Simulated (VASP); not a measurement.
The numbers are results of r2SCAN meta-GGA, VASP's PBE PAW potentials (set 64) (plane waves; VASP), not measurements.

VASP input:

INCAR:
```
ALGO  =  Normal
EDIFF  =  1E-6
EDIFFG  =  -0.02
ENCUT  =  520
IBRION  =  2
ISIF  =  3
ISMEAR  =  0
LASPH  =  .TRUE.
LCHARG  =  .FALSE.
LMAXMIX  =  4
LMIXTAU  =  .TRUE.
LREAL  =  .FALSE.
LWAVE  =  .FALSE.
METAGGA  =  R2SCAN
NELM  =  100
NSW  =  60
PREC  =  Accurate
SIGMA  =  0.05
SYSTEM  =  LiCoO2
```

### KPOINTS
```
kpoints
0
G
 8 8 8
```

POSCAR:
```
LiCoO2
1
    1.4060919201     0.8118076898     4.6057829029
   -1.4060919201     0.8118076898     4.6057829029
    0.0000000000    -1.6236153797     4.6057829029
Li Co O
1 1 2
Direct
  0.0000000000   0.0000000000   0.0000000000
  0.5000000000   0.5000000000   0.5000000000
  0.2390976759   0.2390976759   0.2390976759
  0.7609023241   0.7609023241   0.7609023241
```

POTCAR, in this order: Li_sv Co O (PBE.64 set). Program: vasp_std.

Output

File OSZICAR:
```
       N       E                     dE             d eps       ncg     rms          rms(c)
DAV:   1     0.159908261919E+03    0.15991E+03   -0.12598E+04  2080   0.181E+03
DAV:   2    -0.326707068434E+02   -0.19258E+03   -0.18746E+03  2416   0.366E+02
DAV:   3    -0.461593436165E+02   -0.13489E+02   -0.13441E+02  2592   0.113E+02
DAV:   4    -0.465388277800E+02   -0.37948E+00   -0.37924E+00  3232   0.178E+01
DAV:   5    -0.465458901296E+02   -0.70623E-02   -0.70621E-02  2608   0.195E+00    0.245E+01
DAV:   6    -0.402591051258E+02    0.62868E+01   -0.90011E+01  2720   0.134E+02    0.261E+01
DAV:   7    -0.340538711575E+02    0.62052E+01   -0.21623E+01  2152   0.141E+02    0.804E+00
DAV:   8    -0.344008466622E+02   -0.34698E+00   -0.24410E+00  3216   0.224E+01    0.209E+00
DAV:   9    -0.342392569263E+02    0.16159E+00   -0.57773E-01  2176   0.786E+00    0.120E+00
DAV:  10    -0.345576228450E+02   -0.31837E+00   -0.20542E-01  2336   0.517E+00    0.571E-01
DAV:  11    -0.345921056933E+02   -0.34483E-01   -0.17500E-02  2728   0.156E+00    0.250E-01
DAV:  12    -0.346230877882E+02   -0.30982E-01   -0.30489E-02  2088   0.224E+00    0.136E-01
DAV:  13    -0.346305701487E+02   -0.74824E-02   -0.23057E-03  2192   0.582E-01    0.470E-02
DAV:  14    -0.346309787408E+02   -0.40859E-03   -0.25365E-04  3176   0.209E-01    0.216E-02
DAV:  15    -0.346310500220E+02   -0.71281E-04   -0.44210E-05  2856   0.119E-01    0.138E-02
DAV:  16    -0.346310627829E+02   -0.12761E-04   -0.29469E-05  2672   0.802E-02    0.438E-03
DAV:  17    -0.346310665321E+02   -0.37492E-05   -0.42431E-06  2400   0.215E-02    0.151E-03
DAV:  18    -0.346310661933E+02    0.33882E-06   -0.38724E-07  2264   0.914E-03
   1 F= -.34631066E+02 E0= -.34631066E+02  d E =-.346311E+02
       N       E                     dE             d eps       ncg     rms          rms(c)
DAV:   1    -0.346764590649E+02   -0.45393E-01   -0.46431E+00  2088   0.234E+01    0.208E+00
DAV:   2    -0.346416130560E+02    0.34846E-01   -0.23374E-01  2824   0.917E+00    0.106E+00
DAV:   3    -0.346379271576E+02    0.36859E-02   -0.57138E-02  3584   0.572E+00    0.810E-01
DAV:   4    -0.346329590433E+02    0.49681E-02   -0.14934E-02  2824   0.294E+00    0.267E-01
DAV:   5    -0.346324030334E+02    0.55601E-03   -0.21758E-03  2456   0.485E-01    0.534E-02
DAV:   6    -0.346324792212E+02   -0.76188E-04   -0.35164E-04  2800   0.285E-01    0.246E-02
DAV:   7    -0.346324338233E+02    0.45398E-04   -0.11219E-04  2168   0.145E-01    0.119E-02
DAV:   8    -0.346325194177E+02   -0.85594E-04   -0.49103E-05  2160   0.944E-02    0.801E-03
DAV:   9    -0.346325314642E+02   -0.12047E-04   -0.75677E-06  2632   0.328E-02    0.215E-03
DAV:  10    -0.346325309616E+02    0.50262E-06   -0.97923E-07  1856   0.111E-02
   2 F= -.34632531E+02 E0= -.34632531E+02  d E =-.146477E-02
       N       E                     dE             d eps       ncg     rms          rms(c)
DAV:   1    -0.346475439190E+02   -0.15012E-01   -0.10202E+00  2096   0.109E+01    0.987E-01
DAV:   2    -0.346391319887E+02    0.84119E-02   -0.52401E-02  3168   0.405E+00    0.469E-01
DAV:   3    -0.346384558642E+02    0.67612E-03   -0.10887E-02  3552   0.257E+00    0.365E-01
DAV:   4    -0.346374039024E+02    0.10520E-02   -0.30550E-03  2832   0.132E+00    0.122E-01
DAV:   5    -0.346372945427E+02    0.10936E-03   -0.40768E-04  2696   0.213E-01    0.227E-02
DAV:   6    -0.346373025270E+02   -0.79843E-05   -0.61784E-05  2896   0.128E-01    0.101E-02
DAV:   7    -0.346372863337E+02    0.16193E-04   -0.23220E-05  2176   0.670E-02    0.514E-03
DAV:   8    -0.346373085820E+02   -0.22248E-04   -0.94929E-06  2176   0.425E-02    0.320E-03
DAV:   9    -0.346373100299E+02   -0.14479E-05   -0.11299E-06  1960   0.127E-02    0.957E-04
DAV:  10    -0.346373101044E+02   -0.74547E-07   -0.22897E-07  1360   0.628E-03
   3 F= -.34637310E+02 E0= -.34637310E+02  d E =-.624391E-02
       N       E                     dE             d eps       ncg     rms          rms(c)
DAV:   1    -0.346396159494E+02   -0.23059E-02   -0.15105E-01  2080   0.407E+00    0.323E-01
DAV:   2    -0.346382363949E+02    0.13796E-02   -0.39305E-03  3144   0.774E-01    0.152E-01
DAV:   3    -0.346380579729E+02    0.17842E-03   -0.86547E-04  2616   0.365E-01    0.670E-02
DAV:   4    -0.346381312307E+02   -0.73258E-04   -0.19089E-04  2552   0.344E-01    0.387E-02
DAV:   5    -0.346380842887E+02    0.46942E-04   -0.84026E-05  3088   0.135E-01    0.107E-02
DAV:   6    -0.346381151969E+02   -0.30908E-04   -0.31559E-05  2176   0.692E-02    0.448E-03
DAV:   7    -0.346381215875E+02   -0.63905E-05   -0.45178E-06  2160   0.263E-02    0.283E-03
DAV:   8    -0.346381222793E+02   -0.69186E-06   -0.66827E-07  2352   0.114E-02
   4 F= -.34638122E+02 E0= -.34638122E+02  d E =-.812175E-03
```

File OUTCAR:
```
------------------------ aborting loop because EDIFF is reached ----------------------------------------
  FORCE on cell =-STRESS in cart. coord.  units (eV):
  Direction    XX          YY          ZZ          XY          YZ          ZX
  --------------------------------------------------------------------------------------
  Total       -0.0455604     -0.0455604      0.0388719      0.0000000     -0.0000000      0.0000000
  in kB       -2.2972710     -2.2972718      1.9600206      0.0000000     -0.0000000      0.0000000
  external PRESSURE =      -0.8781740 kB  Pullay stress =       0.0000000 kB
  volume of cell :       31.78
      direct lattice vectors                 reciprocal lattice vectors
     1.406652488  0.812131334  4.635763754     0.355453820  0.205221323  0.071904728
    -1.406652488  0.812131334  4.635763754    -0.355453820  0.205221323  0.071904728
     0.000000000 -1.624262668  4.635763754     0.000000000 -0.410442646  0.071904728
 POSITION                                       TOTAL-FORCE (eV/Angst)
 -----------------------------------------------------------------------------------
      0.00000     -0.00000     13.90729         0.000000     -0.000000     -0.000000
      0.00000     -0.00000      6.95365        -0.000000     -0.000000     -0.000000
      0.00000     -0.00000      3.33721        -0.000000      0.000000     -0.000406
      0.00000     -0.00000     10.57009         0.000000     -0.000000      0.000406
 -----------------------------------------------------------------------------------
    total drift:                                0.000000     -0.000000      0.000000
  FREE ENERGIE OF THE ION-ELECTRON SYSTEM (eV)
  ---------------------------------------------------
  free  energy   TOTEN  =       -34.6381222793 eV

  energy  without entropy=      -34.6381222793  energy(sigma->0) =      -34.63812228

 reached required accuracy - stopping structural energy minimisation
```
(Selected blocks of OUTCAR.)

**CONTCAR**
```
LiCoO2
   1.00000000000000
     1.4066524880526121    0.8121313340218348    4.6357637536061089
    -1.4066524880526121    0.8121313340218348    4.6357637536061089
     0.0000000000000000   -1.6242626681443582    4.6357637536062244
  Li              Co              O
     1     1     2
Direct
     1.0000000000000000    1.0000000000000000    1.0000000000000000
     0.5000000000000000    0.5000000000000000    0.5000000000000000
     0.2399608403133499    0.2399608403133499    0.2399608403133500
     0.7600391596866503    0.7600391596866503    0.7600391596866500
```

File OUTCAR:
```
 val. band max:        5.8131298940   @ k =  -0.3750   0.5000   0.3750

 cond. band min:       7.7132922669   @ k =   0.5000   0.2500   0.2500


 Fermi energy:         6.1616972796

 k-point     1 :       0.0000    0.0000    0.0000
  band No.  band energies     occupation
      1     -39.9536      2.00000
      2     -15.0541      2.00000
      3     -13.3030      2.00000
      4      -1.0631      2.00000
      5       0.8612      2.00000
      6       0.8612      2.00000
      7       3.9339      2.00000
      8       4.0139      2.00000
      9       4.0139      2.00000
     10       4.5158      2.00000
     11       4.5158      2.00000
     12       5.5017      2.00000
     13       8.5496      0.00000
     14       8.5496      0.00000
     15      12.9573      0.00000
     16      14.8283      0.00000

 k-point     2 :       0.1250    0.0000   -0.0000
  band No.  band energies     occupation
      1     -39.9485      2.00000
      2     -14.8730      2.00000
      3     -13.2788      2.00000
      4      -0.8369      2.00000
      5       0.5461      2.00000
      6       0.9532      2.00000
      7       2.8926      2.00000
      8       3.3919      2.00000
      9       4.0254      2.00000
     10       4.8191      2.00000
     11       5.0172      2.00000
     12       5.5941      2.00000
     13       8.1472      0.00000
     14       8.4607      0.00000
     15      13.5933      0.00000
     16      15.6840      0.00000

 k-point     3 :       0.2500    0.0000   -0.0000
  band No.  band energies     occupation
      1     -39.9358      2.00000
      2     -14.3948      2.00000
      3     -13.2334      2.00000
      4      -0.3072      2.00000
      5       0.1117      2.00000
      6       1.1314      2.00000
      7       1.2179      2.00000
      8       2.7762      2.00000
      9       3.6015      2.00000
     10       4.8679      2.00000
     11       5.3095      2.00000
     12       5.6655      2.00000
     13       7.8866      0.00000
...
```

The structure comes from a computed database's LiCoO2 entry (R-3m); how it stands against other phases isn't given here. This run relaxes it. Symmetry was kept, so distortions that lower it aren't found. The start is the result of an earlier pass. The run is not spin-polarised, so no magnetic state was tried.
